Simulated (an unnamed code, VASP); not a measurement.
One calculation of TaTeSe, two programs

```xyz
3
Lattice="3.5219 0.0000 0.0000 -1.7610 3.0501 0.0000 0.0000 0.0000 32.0000" Properties=species:S:1:pos:R:3 pbc="T T T"
Ta    0.0000    0.0000   16.0961
Se    0.0000    2.0334   17.7226
Te    1.7610    1.0167   14.1813
```

The cell was built by a generator and needn't be a form met in nature.

Alike in both runs: functional PBE; dispersion D3(BJ); k mesh 6 × 6 × 1; occupations gaussian, width 0.1 eV; no spin polarisation.

The unnamed code relaxed the structure, and its values are those at the end. VASP's run is a single point on that final structure, the one shown.

|  | VASP | unnamed code |
| --- | --- | --- |
| version | VASP 6.6.1 | unnamed code |
| potentials or method | VASP PAW PBE potentials, release 64 (Ta_pv, Se, Te) | scalar-relativistic, plane waves, PAW |
| plane-wave cutoff (eV) | 520 | 420 |
| valence electrons in the cell | 23 | 45 |

The unnamed code gave:

```
gap on the k mesh at the Fermi level (eV)  : none
rms of the force components (eV/Å)         : 0.001
work function, face that differs most (eV) : 4.66
```

**Question.** What did VASP give for the same quantities?

**Answer.** gap on the k mesh at the Fermi level (eV): none; rms of the force components (eV/Å): 0.011; work function, face that differs most (eV): 4.65.

A gap of «none» marks a metal or a gap that the smearing closes. The two sets of potentials don't hold the same shells in valence.

Spin-orbit coupling is left out, which matters for the levels of Ta, Te.
